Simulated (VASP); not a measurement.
VASP runs on Pt (fcc) share one base input (PBE GGA, plane waves, VASP's PBE PAW potentials (set 64)) and change the settings named in each case.

INCAR:
```
SYSTEM = Pt
PREC = Accurate; ENCUT = 400; LREAL = .False.
LASPH = .True.
EDIFF = 1E-6; NELM = 100; ALGO = Normal
LMAXMIX = 6
ISMEAR = 1; SIGMA = 0.1
GGA = PE
ISIF = 2
LWAVE = .False.; LCHARG = .False.
```

File KPOINTS:
```
Regular mesh
0
Gamma
15 15 15
```

POSCAR:
```
Pt
1
    0.0000000000     1.9144230000     1.9595530000
    1.9443220000     0.0000000000     1.9595530000
    1.9443220000     1.9144230000     0.0000000000
Pt
1
Direct
  0.0000000000   0.0000000000   0.0000000000
```

POTCAR, in this order: Pt (PBE.64 set). Program: vasp_std.

```csv
change,pressure (GPa),electronic steps
base run,20.41,11
"AMIX = 0.2, BMIX = 3.0, IMIX = 1",20.32,38
"AMIX = 0.1, BMIX = 3.0, IMIX = 4",20.41,13
"AMIX = 0.1, BMIX = 3.0, IMIX = 1",18.80,50
"AMIX = 0.05, BMIX = 3.0, IMIX = 1",18.77,97
"AMIX = 1.0, BMIX = 3.0, IMIX = 4",20.40,10
```
Mixing settings don't change the self-consistent solution. The lower pressures with IMIX = 1 are artefacts of slow mixing: the energy changes per step fell below EDIFF before the density had converged, and the pressure is far more sensitive to that than the energy.

Unless said otherwise, spin-orbit coupling is left out, though it shifts the bands of the heavy elements here.

Left out are runs that ran out of time, are held back, or changed the cell or the kind of run, fixed moments of cells without a moment, rows past the twelfth, gaps on odd meshes, pressures of charged cells and columns that move by less than the noise.

The compound is Pt in the fcc structure. The cell was not relaxed at this level, it is distorted from the ideal structure.
